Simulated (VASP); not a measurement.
Computed with PBE GGA, VASP's PBE PAW potentials (set 64) (plane waves; VASP 6.6.1).

Input for VASP

**POSCAR**
```
CoPt
1
    2.6900000000     0.0000000000     0.0000000000
    0.0000000000     2.6900000000     0.0000000000
    0.0000000000     0.0000000000     3.7000000000
Co Pt
1 1
Direct
  0.0000000000   0.0000000000   0.0000000000
  0.5000000000   0.5000000000   0.5000000000
```

### INCAR
```
SYSTEM=CoPt
PREC=Accurate; ENCUT=400; LREAL=.FALSE.
LASPH=.TRUE.
EDIFF=1E-6; NELM=100; ALGO=Normal
LMAXMIX=6
ISMEAR=1; SIGMA=0.1
GGA=PE
MAGMOM=2.0 0.0
ISPIN=2
ISIF=2
LWAVE=.FALSE.; LCHARG=.FALSE.; LORBIT=10
```

### KPOINTS
```
kpoints
0
Gamma
 4 4 3
0 0 0
```

POTCAR, in this order: Co Pt (PBE.64 set). Program: vasp_std.

Question: What will the output report for the number of irreducible k-points (NKPTS), number of bands (NBANDS), largest plane-wave count, number of space-group operations, FFT grid (NGX, NGY, NGZ)?

Answer: 
```json
{
  "number of irreducible k-points (NKPTS)": "12",
  "number of bands (NBANDS)": "14",
  "largest_plane_wave_count": "505",
  "number_of_space_group_operations": "16",
  "FFT grid (NGX, NGY, NGZ)": "18 × 18 × 24"
}
```

The compound is CoPt in the L1_0 structure. The cell was not relaxed at this level. The k-mesh is coarse (spacing up to 0.58 per Å, 2π included), so the numbers may not be converged in it. The run is one of a series of settings (KPOINTS 4×4×3 Γ-centred mesh against the base run), some of them coarse on purpose.
